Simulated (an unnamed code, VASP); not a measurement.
# Cross-check of BiP between VASP and the unnamed code, part 2 of 2

Aim: how closely do two programs agree when they are given the same cell, functional and k mesh? The cell is generated by rule, not measured, and may not be a known phase. The cell is taken from a series of runs on this material, whose earlier steps may have relaxed, scaled, displaced or heated it; both programs get it as it stands.

VASP 6.6.1 and the unnamed code.

So far: The starting structure; VASP: zone-centre phonons, r2SCAN.

The structure was built from a prototype and need not be the compound's stable phase.

## (3) the unnamed code: zone-centre phonons, r2SCAN

Level of this step: the unnamed code beside VASP: Kohn-Sham DFT, plane waves, r2SCAN (unnamed code).

The unnamed code runs on its default PAW (the set named soft_2) files.

The same cell, functional, mesh and smearing now go to the unnamed code, which takes its cutoff from its data sets.

Input file input.yaml:

```yaml
crystal:
  lattice:
    - [0.0, 3.2326122068, 3.2326122068]
    - [3.2326122068, 0.0, 3.2326122068]
    - [3.2326122068, 3.2326122068, 0.0]
  atoms:
    - { symbol: Bi, position: [0.0, 0.0, 0.0] }
    - { symbol: P, position: [0.25, 0.25, 0.25] }
kpoints:
  mp_grid: { grid: [12, 12, 12] }
hamiltonian:
  xc: r2scan
scf:
  occupations: { method: methfessel_paxton, width: 0.2 }
output:
  eigenvalues: true
phonons:
  method: dfpt
```

The run is started by

```bash
> dft run input.yaml --threads 4 --pin off --max-ram 7168MiB --backend cpu --events-out ev --progress --plain --runs-dir out
```

Numbers of over 12 decimals in the logs are rounded to 6 here.

Log:

```text
Engine: dft, aarch64-unknown-linux-gnu
Pseudopotentials: kind: paw
Pseudopotential: Bi, paw, valence charge 15, recommended cutoff 500 eV (meta_gga), Bi.paw
Pseudopotential: P, paw, valence charge 5, recommended cutoff 500 eV (meta_gga), P.paw
Functional definition: r2SCAN
  parameter k0 = 0.174
  parameter k1 = 0.065
  parameter a1 = 4.9479
  exchange = r2scan_x(k0 = k0, k1 = k1, a1 = a1)
  correlation = r2scan_c
Crystal: 2 atoms, lattice volume = 67.560 Å³
Basis set: ecut = 500 eV, 1687 PW (Γ), exchange–correlation on 180×180×180 points (125 copies of the dense FFT grid, shifted against one another)
Bands: 14, of which v1, the nominal top of the filled ones, is band 10 counted from 1 (9 counted from 0)
Symmetry: 24 space group operations
k-points: 280 of 1728 (irreducible under 4 space group operations, time reversal used)
Non-local potential: Bi, projectors of the file, l = 0: 2, l = 1: 2, l = 2: 2, l = 3: 2
Non-local potential: P, projectors of the file, l = 0: 2, l = 1: 2, l = 2: 2
PAW form: soft (Blöchl's): semilocal exchange-correlation on the pseudo side does not see the compensation charge
PAW frozen core: Bi, regenerated for the run's functional (the file was generated under x = pbe(κ = 0.804, μ = 0.219515), c = pbe(β = 0.066725))
PAW frozen core: P, regenerated for the run's functional (the file was generated under x = pbe(κ = 0.804, μ = 0.219515), c = pbe(β = 0.066725))
PAW one-centre angular grid: Bi, 590 points (default); XC on 160 Gauss nodes
PAW one-centre angular grid: P, 302 points (default); XC on 160 Gauss nodes
Initial density: superposition of atomic densities (neutral atoms: chi_scale 0, normalization atom), corrected by the library's trained network
Initial wavefunctions: pseudopotential atomic-orbital guess
Functional: x = r2scan, c = r2scan; τ floored in thin density (d = 2e-4 eV/Å³)
SCF iter   1: F=—  HF=-13169.388003 eV  |F-HF|=—  |Δ(HF+E_count)|=         —  Δρ=2.93e-3  dr2=5.09e-3  dr2_τ=2.65e-3  ethr=1.77e-3  ⟨swp⟩=5.4  Hψ=22736  notcnv=0
preconditioner: auto → Kerker (q_TF=auto, 2.227 Å⁻¹)  [metal: Δε(μ)=0.046 eV  Ē_g=9.311 eV  σ=0.200 eV  W_gap=0.19  n_scr=14 (ndim 8)  ℏωp=14.3 eV  f_vac=0.025  D(μ)=0.89/eV (n_scr^D=0)]
SCF iter   2: F=—  HF=-13169.391883 eV  |F-HF|=—  |Δ(HF+E_count)|=   3.88e-3  S|Δr|=    0.00e0  Δρ=1.73e-3  dr2=1.94e-3  dr2_τ=7.85e-5  ethr=2.55e-5  ⟨swp⟩=2.7  Hψ=9298  notcnv=0
SCF iter   3: F=—  HF=-13169.391999 eV  |F-HF|=—  |Δ(HF+E_count)|=   1.16e-4  S|Δr|=    0.00e0  Δρ=2.75e-4  dr2=1.03e-4  dr2_τ=2.61e-6  ethr=9.71e-6  ⟨swp⟩=2.2  Hψ=5643  notcnv=0
SCF iter   4: F=—  HF=-13169.392026 eV  |F-HF|=—  |Δ(HF+E_count)|=   2.77e-5  S|Δr|=    0.00e0  Δρ=1.19e-4  dr2=1.58e-5  dr2_τ=1.87e-7  ethr=5.15e-7  ⟨swp⟩=2.0  Hψ=4901  notcnv=0
SCF iter   5: F=—  HF=-13169.392027 eV  |F-HF|=—  |Δ(HF+E_count)|=   4.23e-7  S|Δr|=    0.00e0  Δρ=3.58e-5  dr2=2.00e-6  dr2_τ=6.84e-8  ethr=7.89e-8  ⟨swp⟩=2.0  Hψ=4897  notcnv=0
SCF iter   6: F=—  HF=-13169.392036 eV  |F-HF|=—  |Δ(HF+E_count)|=   8.98e-6  S|Δr|=    0.00e0  Δρ=1.45e-5  dr2=1.93e-7  dr2_τ=7.73e-9  ethr=9.99e-9  ⟨swp⟩=2.0  Hψ=4927  notcnv=0
SCF iter   7: F=—  HF=-13169.392036 eV  |F-HF|=—  |Δ(HF+E_count)|=   1.12e-7  S|Δr|=    0.00e0  Δρ=3.74e-6  dr2=9.92e-9  dr2_τ=4.61e-10  ethr=9.65e-10  ⟨swp⟩=3.0  Hψ=8121  notcnv=0
SCF iter   8: F=—  HF=-13169.392036 eV  |F-HF|=—  |Δ(HF+E_count)|=   1.11e-8  S|Δr|=    0.00e0  Δρ=9.11e-7  dr2=6.97e-10  dr2_τ=9.52e-12  ethr=4.96e-11  ⟨swp⟩=2.1  Hψ=5406  notcnv=0
SCF iter   9: F=—  HF=-13169.392036 eV  |F-HF|=—  |Δ(HF+E_count)|=  3.20e-10  S|Δr|=    0.00e0  Δρ=2.03e-7  dr2=6.79e-11  dr2_τ=2.99e-13  ethr=3.49e-12  ⟨swp⟩=2.0  Hψ=5114  notcnv=0
SCF iter  10: F=-13169.392036 eV  HF=-13169.392036 eV  |F-HF|=3.64e-12  |Δ(HF+E_count)|=  9.64e-11  S|Δr|=    0.00e0  Δρ=7.36e-8  dr2=7.11e-12  dr2_τ=7.25e-14  ethr=1.00e-12  ⟨swp⟩=8.7  Hψ=25393  notcnv=0
SCF 1 converged in 10 iterations: F = -13169.392036 eV  dr2 = 7.11e-12
  Residual-converged pass: ⟨swp⟩=1.1  Hψ=5078  notcnv=0  max |occ|·‖R‖ = 7.1e-9 eV (tolerance 1.0e-8 eV)  dr2=7.11e-12  dr2_τ=7.25e-14  dr2_onsite=7.34e-14  max |Δocc| = 2.1e-10
  greatest PAW one-centre occupation: 0.986 electrons in one spin orbital (limit 2), on the Bi atom at site 0 (counted from 0), in its partial waves of l = 2
DFPT response loops at Γ: preconditioner auto → Kerker (q_TF=auto, 2.227 Å⁻¹) (partly filled bands, converged f_vac=0.034); β = 1.00, the filter's whole step (`scf.mixing.beta` (0.50) is not read by the response loops under this deck's `scf.mixing.preconditioner`; to damp them name `kerker` or `kerker_dos`, under which they read `scf.mixing.beta`, and type it under 1.00, their step now; both keys bind the ground state too); Broyden in place of MSR1
SCF converged after 10 iterations
Stability not checked: this state was not tested for a lower state beside it, because cold or Methfessel-Paxton smearing, or corrected tetrahedra, fill the levels in a way that the test cannot read (fill_not_monotonic; see scf.lower_state_search)
Free energy (F): -13169.392036 eV
Harris-Foulkes:  -13169.392036 eV  (|F-HF|=3.64e-12)
Internal energy: -13169.391040 eV  (E = F + TS)
E sigma→0 (E₀):  -13169.391787 eV
Entropy (-TS):   -0.000996 eV (-0.498 meV/atom)
Fermi energy:    6.391544 eV
--- Per-component energies (eV) ---
  E_band       = -170.768719
  E_kinetic    = 367.891734
  E_local      = -1897.622096  (includes V_loc(G=0)·N_el)
  E_nonlocal   = 595.585310
  E_hartree    = 636.102048
  E_xc         = -197.885979
  E_vxc        = -219.901156  (∫ρ·V_xc dr)
  E_paw        = -11263.836356  (= ΣΔE_a)
  E_vpaw       = -302.872219  (= ΣTr[D̂ρ^β])
  E_aug_tail   = -0.000264  (compensation charges beyond the density's cutoff)
  E_vtau       = 13.945823  (kinetic-family band-sum trace: ∫τ·v_τ [+ j·A + Jᵃ·Aᵃ] dr)
  E_ewald      = -1410.410141
  E_core_change = 0.784705  (= ΣΔE_core)
  E_smearing   = -0.000996  (= −TS)
  E_closure    = 0.000000  (closes the sum)
  Σ components = -13169.392036   (vs F -13169.392036, Δ=0.00e0)
--- Band table (eV; the first three rows and the last of 280) ---
  k-point 0: bands = [... 6 lower, 0.1073, 4.4399, 4.4399, 4.4399, 7.2908, 7.2908, 7.2908, 10.8946]
  k-point 1: bands = [... 6 lower, -0.1240, 4.3529, 4.3529, 4.4394, 7.3867, 7.4155, 7.4155, 11.2204]
  k-point 2: bands = [... 6 lower, -0.7112, 4.1459, 4.1459, 4.3591, 7.7153, 7.7153, 7.7796, 11.9679]
  k-point 279: bands = [... 6 lower, -4.0964, 2.1252, 2.1946, 6.7738, 8.0444, 8.9089, 10.1287, 12.7415]
--- Phonons (Γ-DFPT): 2 representative perturbations + reference, on 280 of 1728 k-points (Σ response iterations 15) ---
  k mesh reduced under 4 symmetry operations, with k and −k counted as one. Each operation leaves every solved perturbation unchanged. A smaller set is not considered because the functional reads the kinetic-energy density
  ASR residual: 1.084e-4 → 0.000e0 eV/Å²; symmetrization residual: 6.276e-6 eV/Å²
  ASR residual per site (eV/Å²): 3.34e-5 1.08e-4
  Γ frequencies (cm⁻¹): 0.00 0.00 0.00 217.53 217.53 217.53
  non-analytic LO–TO correction: not included (Born effective charges unavailable; polar crystals: no LO–TO splitting at Γ)
```

The job ended after 77 s (4 threads of Arm Neoverse V2, shared host; peak memory 2.5 GiB).

Reading the cycles: dr2 is the Hartree energy of the density residual (eV), the measure of convergence; HF is the Harris–Foulkes estimate of the energy, which meets the free energy F at convergence.

## (4) Differences

Known differences besides the potentials themselves: VASP keeps PBE cores, the unnamed code makes them for the functional; the cutoff is 500 eV in the unnamed code and 550 eV in VASP; VASP uses finite displacements, the unnamed code perturbation theory. Total energies have different zeros and are not compared.

Both answers:

```csv
quantity,unnamed code,VASP,difference
optical mode 1 to 3 (cm⁻¹),217.5,217.5,+0.03 %
```

Modes are paired by rising frequency, not by their patterns, so a pair may set unlike modes beside each other; they are those without the splitting of longitudinal modes.

## (5) Outcome

| Item | Value |
| --- | --- |
| r.m.s. difference of the optical zone-centre modes, each program's sorted by frequency (zone-centre phonons, r2SCAN) | 0.060 cm⁻¹ |

In words: The r.m.s. difference of the optical zone-centre modes, each program's sorted by frequency is 0.060 cm⁻¹ (zone-centre phonons, r2SCAN). Such differences can come from data sets, numerical settings and the points named under the comparisons, not from the functional's error against experiment.

[Lines on the potential files, build, host, timing and source positions are cut from VASP's logs without a mark.]

[Logs are printed without paths, hosts, clocks, repeated set-up lines and the standing remarks that a program may print on its own settings, such as how far it seeks lower states.]

[Hosts, paths, dates, database ids (printed as entryN), source tags and the programs' standing remarks are cut or masked in the printed files.]

[VASP runs that did not converge can be left out without a line of their own.]
